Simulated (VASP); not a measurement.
VASP runs on Au (fcc) share one base input (PBE GGA, plane waves, VASP's PBE PAW potentials (set 64)) and change the settings named in each case.

File POSCAR:
```
Au
1.0
  0.0000000000   2.0400000000   2.0400000000
  2.0400000000   0.0000000000   2.0400000000
  2.0400000000   2.0400000000   0.0000000000
Au
1
direct
  0.0000000000   0.0000000000   0.0000000000
```

### KPOINTS
```
kpoints
0
G
14 14 14
0 0 0
```

INCAR:
```
! general
SYSTEM  = Au
PREC    = Accurate
ENCUT   = 400   ! plane-wave cut-off (eV)
LREAL   = F   ! projection in real space or not
LASPH   = T

! electronic loop
EDIFF   = 1E-6   ! SCF stop (eV)
NELM    = 100   ! most electronic steps
ALGO    = Normal
LMAXMIX = 6   ! l cut-off of mixed one-centre charges

! smearing
ISMEAR  = 1   ! Methfessel-Paxton
SIGMA   = 0.1

! functional
GGA     = PE   ! PBE

! ions
ISIF    = 2   ! forces and stress, cell fixed

! output
LWAVE   = F
LCHARG  = F
```

POTCAR, in this order: Au (PBE.64 set). Program: vasp_std.

| change | pressure (GPa) | electronic steps |
|---|---|---|
| base run | 9.08 | 11 |
| EDIFF = 1E-2 | 8.54 | 8 |
| EDIFF = 1E-3 | 8.97 | 9 |
| EDIFF = 1E-4 | 8.97 | 9 |
| EDIFF = 1E-5 | 8.97 | 9 |
| EDIFF = 1E-8 | 9.08 | 12 |

With a loose EDIFF the electronic loop stops early, and the pressure isn't yet converged: 8.54 GPa at 1E-2, against 9.08 GPa at 1E-6 and 1E-8.

Unless said otherwise, spin-orbit coupling is left out, though it shifts the bands of the heavy elements here.

Left out are runs that ran out of time, are held back, or changed the cell or the kind of run, fixed moments of cells without a moment, rows past the twelfth, gaps on odd meshes, pressures of charged cells and columns that move by less than the noise.

The compound is Au in the fcc structure. The cell was not relaxed at this level.
